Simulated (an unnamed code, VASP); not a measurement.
# TeWSe (2H-WSeTe monolayer): VASP beside the unnamed code, part 2 of 2

Aim: how closely do two programs agree when they are given the same cell, functional and k mesh? Of the first pair: The structure shown is the start of the unnamed-code relaxation below; VASP solves that cell, so the two are compared at the walk's first step.

VASP 6.6.1 and the unnamed code.

So far: The starting structure; the unnamed code: relaxation, PBE; VASP: single point, PBE, start cell, pair 1.

## Step 3: VASP: single point, PBE, start cell, pair 1 (continued)

Level of this step: PBE, no spin polarisation; plane waves and PAW (Te, W, Se) (VASP).

Numbers of over 12 decimals in the logs are rounded to 6 here.

Parts of OUTCAR (step 3):

```text
ion  position               nearest neighbor table
   1  0.333  0.667  0.286-   2 2.86   2 2.86   2 2.86
   2  0.000  0.000  0.351-   3 2.68   3 2.68   3 2.68   1 2.86   1 2.86   1 2.86
   3  0.333  0.667  0.408-   2 2.68   2 2.68   2 2.68

  LATTYP: Found a hexagonal cell.
 ALAT       =     3.4350000000
 C/A-ratio  =     9.1746998544

 Subroutine GETGRP returns: Found  6 space group operations
 (whereof  6 operations were pure point group operations)

The static configuration has the point symmetry C_3v.

 Found     12 irreducible k-points:

   k-points           NKPTS =     12   k-points in BZ     NKDIM =     12   number of bands    NBANDS=     15

   dimension x,y,z NGX =    28 NGY =   28 NGZ =  240
   dimension x,y,z NGXF=    56 NGYF=   56 NGZF=  480

   ENCUT  =  520.0 eV  38.22 Ry    6.18 a.u.   6.39  6.39 58.60*2*pi/ulx,y,z

   NELECT =      18.0000    total number of electrons

 k-points in reciprocal lattice and weights: Automatic mesh
   0.00000000  0.00000000  0.00000000       0.012
   0.11111111 -0.00000000  0.00000000       0.074
   0.22222222  0.00000000  0.00000000       0.074
   0.33333333 -0.00000000  0.00000000       0.074
   0.44444444  0.00000000  0.00000000       0.074
   0.11111111  0.11111111  0.00000000       0.074
   0.22222222  0.11111111  0.00000000       0.148
   0.33333333  0.11111111  0.00000000       0.148
   0.44444444  0.11111111  0.00000000       0.074
   0.22222222  0.22222222  0.00000000       0.074
   0.33333333  0.22222222  0.00000000       0.148
   0.33333333  0.33333333  0.00000000       0.025

 dipolmoment           0.000000      0.000000      0.041892 electrons x Angstroem

 average (electrostatic) potential at core
       1 -96.7974       2 -48.4209       3 -60.6134

 E-fermi :  -1.9404

 k-point     1 :       0.0000    0.0000    0.0000
  band No.  band energies     occupation
    ...
      5      -3.9346      2.00000
      6      -3.9346      2.00000
      7      -3.0917      2.00000
      8      -2.8296      2.00000
      9      -2.8296      2.00000
     10       0.0772      0.00000
     11       0.0772      0.00000
     12       0.8676      0.00000
     13       0.8676      0.00000
     14       1.0431      0.00000
    ...

 k-point     2 :       0.1111   -0.0000    0.0000
  band No.  band energies     occupation
    ...
      5      -4.3329      2.00000
      6      -3.8584      2.00000
      7      -3.2709      2.00000
      8      -3.0045      2.00000
      9      -2.9591      2.00000
     10      -0.4179      0.00000
     11       0.0202      0.00000
     12       0.0496      0.00000
     13       0.7804      0.00000
     14       1.4008      0.00000
    ...

 k-point     3 :       0.2222    0.0000    0.0000
  band No.  band energies     occupation
    ...
      5      -5.1785      2.00000
      6      -4.0616      2.00000
      7      -3.9456      2.00000
      8      -3.2166      2.00000
      9      -3.0582      2.00000
     10      -1.1377      0.00000
     11      -0.2644      0.00000
     12      -0.2378      0.00000
     13       0.8582      0.00000
     14       1.9314      0.00000
    ...

  Total       -2.9773733     -2.9773728     -8.5671508     -0.0000000      0.0000000     -0.0000000
  in kB      -14.8129373    -14.8129347    -42.6230290     -0.0000000      0.0000000     -0.0000000
  external PRESSURE =     -24.0829670 kB  Pullay stress =       0.0000000 kB

  energy-cutoff  :      520.00
  volume of cell :      322.03
      direct lattice vectors                 reciprocal lattice vectors
     3.435000000  0.000000000  0.000000000     0.291120815  0.168078696  0.000000000
    -1.717500000  2.974797000  0.000000000     0.000000000  0.336157392  0.000000000
     0.000000000  0.000000000 31.515094000     0.000000000  0.000000000  0.031730827

 POSITION                                       TOTAL-FORCE (eV/Angst)
 -----------------------------------------------------------------------------------
     -0.00000      1.98320      9.00000         0.000000      0.000000      2.136402
      0.00000      0.00000     11.05793        -0.000000      0.000000      0.175127
     -0.00000      1.98320     12.85755         0.000000     -0.000000     -2.311529
 -----------------------------------------------------------------------------------
    total drift:                                0.000000     -0.000000     -0.000370

  FREE ENERGIE OF THE ION-ELECTRON SYSTEM (eV)
  ---------------------------------------------------
  free  energy   TOTEN  =       -20.0442489137 eV

  energy  without entropy=      -20.0442457036  energy(sigma->0) =      -20.04424731

 vacuum level on the upper side and lower side of the slab         2.676         1.934

 total charge
# of ion       s       p       d       tot
------------------------------------------
    1        1.386   1.934   0.055   3.376
    2        0.468   0.457   3.910   4.835
    3        1.477   2.255   0.045   3.777
--------------------------------------------------
tot          3.332   4.646   4.010  11.987

[... 3 further parts left out ...]
```

## Step 4: Comparison

Known differences besides the potentials themselves: the unnamed code cuts the interaction across the vacuum, VASP repeats the sheet with a dipole correction (LDIPOL); the data sets hold 46 valence electrons in the unnamed code (on its default PAW (the set named soft_2) files) and 18 in VASP; the cutoff is 420 eV in the unnamed code and 520 eV in VASP. Total energies have different zeros and are not compared.

Forces (eV/Å; atoms numbered as in POSCAR):

```tsv
atom	unnamed code x, y, z	VASP x, y, z
Te1	0.000, 0.000, 2.064	0.000, 0.000, 2.136
W2	0.000, 0.000, 0.177	0.000, 0.000, 0.175
Se3	0.000, 0.000, -2.240	0.000, 0.000, -2.312
```

The forces differ by 34 meV/Å r.m.s., which is 3.2 % of the r.m.s. force of 1.051 eV/Å (both taken over all components). Where the cell holds vacuum, a pressure given here is an average over it and none of the material.

## Step 5: unnamed code: relaxation, PBE

This run makes the geometry at which the two programs are then compared.

The structure compared here is the end of the unnamed-code relaxation.

This is the run of step 2 again, met here at its other cell.

## Step 6: VASP: single point, PBE, relaxed cell, pair 2

The same cell, functional, mesh and smearing now go to VASP, with its own data sets.

Contents of INCAR:

```
SYSTEM = TeWSe
PREC = Accurate
ENCUT = 520
EDIFF = 1E-06
NELM = 120
ISMEAR = -1
SIGMA = 0.05
LREAL = .FALSE.
ALGO = Normal
GGA = PE
NBANDS = 15
LASPH = .TRUE.
LORBIT = 11
LWAVE = .FALSE.
LCHARG = .FALSE.
ISIF = 2
LDIPOL = .TRUE.
IDIPOL = 3
DIPOL = 0.5 0.5 0.348
LVHAR = .TRUE.
GGA_COMPAT = .FALSE.
EFERMI = MIDGAP
NELMDL = -8
```

Contents of POSCAR:

```
TeWSe
1.0
    3.4373970051      0.0000000000      0.0000000000
   -1.7186985025      2.9768731293      0.0000000000
    0.0000000000      0.0000000000     31.5150935130
Te W Se
1 1 1
Direct
    0.3333333333      0.6666666667      0.2913543489
    0.0000000000      0.0000000000      0.3507795265
    0.3333333333      0.6666666667      0.4023015451
```

Contents of KPOINTS:

```
Automatic mesh
0
Gamma
9 9 1
0 0 0
```

PAW data sets: Te, W and Se (PBE family, release 64).

Launch:

```console
$ mpirun -np 1 vasp_std
```

The log of the run:

```text
[... set-up lines as in an earlier step ...]
 entering main loop
       N       E                     dE             d eps       ncg     rms          rms(c)
DAV:   1     0.125493919841E+03    0.12549E+03   -0.52963E+03   360   0.819E+02
DAV:   2    -0.558672517594E+01   -0.13108E+03   -0.12166E+03   607   0.143E+02
DAV:   3    -0.210324973186E+02   -0.15446E+02   -0.15284E+02   507   0.609E+01
DAV:   4    -0.214227179464E+02   -0.39022E+00   -0.38669E+00   466   0.124E+01
[...]
DAV:  23    -0.204895420189E+02   -0.12342E-04   -0.35601E-07   314   0.278E-03    0.262E-03
DAV:  24    -0.204895470723E+02   -0.50534E-05   -0.13184E-07   327   0.173E-03    0.161E-03
DAV:  25    -0.204895480131E+02   -0.94079E-06   -0.24519E-08   376   0.764E-04
   1 F= -.20489548E+02 E0= -.20489548E+02  d E =-.124293E-06
```

From OUTCAR (step 6):

```text
  Total       -0.2119827     -0.2119827     -0.2452194     -0.0000000     -0.0000000     -0.0000000
  in kB       -1.0531795     -1.0531795     -1.2183072     -0.0000000     -0.0000000     -0.0000000
  external PRESSURE =      -1.1082221 kB  Pullay stress =       0.0000000 kB

 POSITION                                       TOTAL-FORCE (eV/Angst)
 -----------------------------------------------------------------------------------
     -0.00000      1.98458      9.18206         0.000000      0.000000      0.076182
      0.00000      0.00000     11.05485         0.000000     -0.000000     -0.019680
     -0.00000      1.98458     12.67857        -0.000000     -0.000000     -0.056502
 -----------------------------------------------------------------------------------
    total drift:                                0.000000     -0.000000     -0.000439

  FREE ENERGIE OF THE ION-ELECTRON SYSTEM (eV)
  ---------------------------------------------------
  free  energy   TOTEN  =       -20.4895480131 eV

  energy  without entropy=      -20.4895478888  energy(sigma->0) =      -20.48954795

[... 1 part as in an earlier step ...]

[... 2 further parts left out ...]
[key lines of the parts left out:]
E-fermi :  -1.9396
```

## Step 7: Comparison

What differs besides the data sets and the points named for the pairs above, as far as they apply: the data sets hold 46 valence electrons in the unnamed code (on its default PAW (the set named soft_2) files) and 18 in VASP. Total energies have different zeros and are not compared.

Compared:

```tsv
quantity	unnamed code	VASP	difference
gap on the k mesh (eV)	1.350	1.339	+0.012
```

Forces (eV/Å; atoms numbered as in POSCAR):

```tsv
atom	unnamed code x, y, z	VASP x, y, z
Te1	0.000, 0.000, 0.003	0.000, 0.000, 0.076
W2	0.000, 0.000, -0.001	0.000, 0.000, -0.020
Se3	0.000, 0.000, -0.002	0.000, 0.000, -0.057
```

The forces differ by 31 meV/Å r.m.s., where the r.m.s. force is 0.001 eV/Å in the unnamed code and 0.032 eV/Å in VASP: the atoms lie near their places of rest in the unnamed code, so a percentage would say little (all taken over all components). A gap on the mesh is an upper bound, since the band edges may lie between its points; neither run holds spin-orbit coupling, which can move the band edges of a compound of W. Where the cell holds vacuum, a pressure given here is an average over it and none of the material.

## Step 8: Results

- r.m.s. force difference (single point, PBE, start cell, pair 1): 3.2 % of the r.m.s. force
- r.m.s. force difference (single point, PBE, relaxed cell, pair 2): 31 meV/Å

In words: The r.m.s. force difference is 31 meV/Å (single point, PBE, relaxed cell, pair 2), beyond the 12 meV/Å picked in this series as the mark of a large difference. The data sets hold unlike numbers of valence electrons (46 in the unnamed code and 18 in VASP), so part of the differences may come from the potentials. What causes the difference of the single point, PBE, start cell, pair 1 pair stays open here. What causes the difference of the single point, PBE, relaxed cell, pair 2 pair stays open here. How closely two codes agree says nothing of how well the functional describes the real material.

[Lines on the potential files, build, host, timing and source positions are cut from VASP's logs without a mark.]

[Logs are printed without paths, hosts, clocks, repeated set-up lines and the standing remarks that a program may print on its own settings, such as how far it seeks lower states.]

[Hosts, paths, dates, database ids (printed as entryN), source tags and the programs' standing remarks are cut or masked in the printed files.]

[VASP runs that did not converge can be left out without a line of their own.]
